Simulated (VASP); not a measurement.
Write the native input for VASP 6.6.1 that does the following.

```yaml
Task: single point
Functional: r2SCAN
Potentials_or_basis: VASP PAW PBE potentials, release 64 (Eu, Mo_sv)
Cutoff: 520 eV
k_mesh: 6 × 6 × 6
Occupations: fermi-dirac, width 0.05 eV
Spin: no spin polarisation
Further_INCAR_settings: ALGO = Normal; EDIFF = 1e-06; NBANDS = 22
```

The structure of EuMo lies in POSCAR:

```
EuMo
1.0
    3.5314500000      0.0000000000      0.0000000000
    0.0000000000      3.5314500000      0.0000000000
    0.0000000000      0.0000000000      3.5314500000
Eu Mo
1 1
Direct
    0.5000000000      0.5000000000      0.5000000000
    0.0000000000      0.0000000000      0.0000000000
```

The cell was built by a generator and needn't be a form met in nature.

These files were run (other wordings do the same):

INCAR

```
PREC = Accurate
ENCUT = 520
EDIFF = 1E-6
ISMEAR = -1
SIGMA = 0.05
LREAL = F
LASPH = T
NELM = 150
ALGO = Normal
ISIF = 2
LWAVE = F
LCHARG = F
METAGGA = R2SCAN
LMIXTAU = T
NBANDS = 22
```

KPOINTS

```
regular mesh
0
Gamma
  6 6 6
```

Potentials or basis: VASP PAW PBE potentials, release 64 (Eu, Mo_sv).

Command:

```sh
$ cat potpaw_PBE.64/Eu/POTCAR potpaw_PBE.64/Mo_sv/POTCAR > POTCAR
$ mpirun -np 1 vasp_std > vasp.out
```

Results of the run:

| Property | Result |
| --- | --- |
| Pressure | -8.1 GPa |
| Band gap on the k mesh | none (metal or under the smearing width) |

Caveat: the PAW data sets were made with another functional, which shifts forces and pressure a little; without U or exact exchange the f levels are misplaced, which can close gaps and shift moments and volumes.

Run time: 3.6 min on 1 thread of Intel(R) Xeon(R) Platinum 8259CL CPU @ 2.50GHz (Skylake/Cascade Lake), on a shared host, peak memory 0.19 GiB.
